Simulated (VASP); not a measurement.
Input:

```yaml
crystal:
  lattice:
    - [2.82628, 0.00000, 0.00000]
    - [0.00000, 2.82628, 0.00000]
    - [0.00000, 0.00000, 3.55229]
  atoms:
    - { symbol: Cu, position: [0.00000, 0.00000, 0.00000] }
    - { symbol: Au, position: [0.50000, 0.50000, 0.50000] }
```

All values below come from PBEsol GGA, VASP's PBE PAW potentials (set 64) (plane waves; VASP). Numerical set-up: 480 eV cut-off, 12×12×10 Γ-centred mesh, first-order Methfessel-Paxton smearing of 0.10 eV, potentials Cu Au.

Each relaxation starts from this cell; other phases were not tried. The cell is not fully relaxed at zero pressure: it is under a residual compressive stress of 0.38 GPa along a and b, and a tensile one of 0.05 GPa along c. Changes from it therefore mix the release of this stress with the effect of pressure.

Question: The cell is relaxed at 2 GPa. What happens?

Answer: The volume per atom goes from 14.19 to 14.05 Å³ (-1.0 %), and the cell becomes a = b = 2.8280 Å, c = 3.5128 Å, α = β = γ = 90.00°, space group P4/mmm. The slight growth of a comes from the starting cell's uneven residual stress, not from the pressure.

Question: The cell is relaxed at 10 GPa. What happens?

Answer: The volume per atom goes from 14.19 to 13.50 Å³ (-4.9 %), and the cell becomes a = 2.7944 Å, b = 2.7944 Å, c = 3.4574 Å, α = 90.00°, β = 90.00°, γ = 90.00°, space group P4/mmm.

Failed runs are left out, and for metals the shear rows, which the mesh's noise covers.

The compound is CuAu in the L1_0 structure.
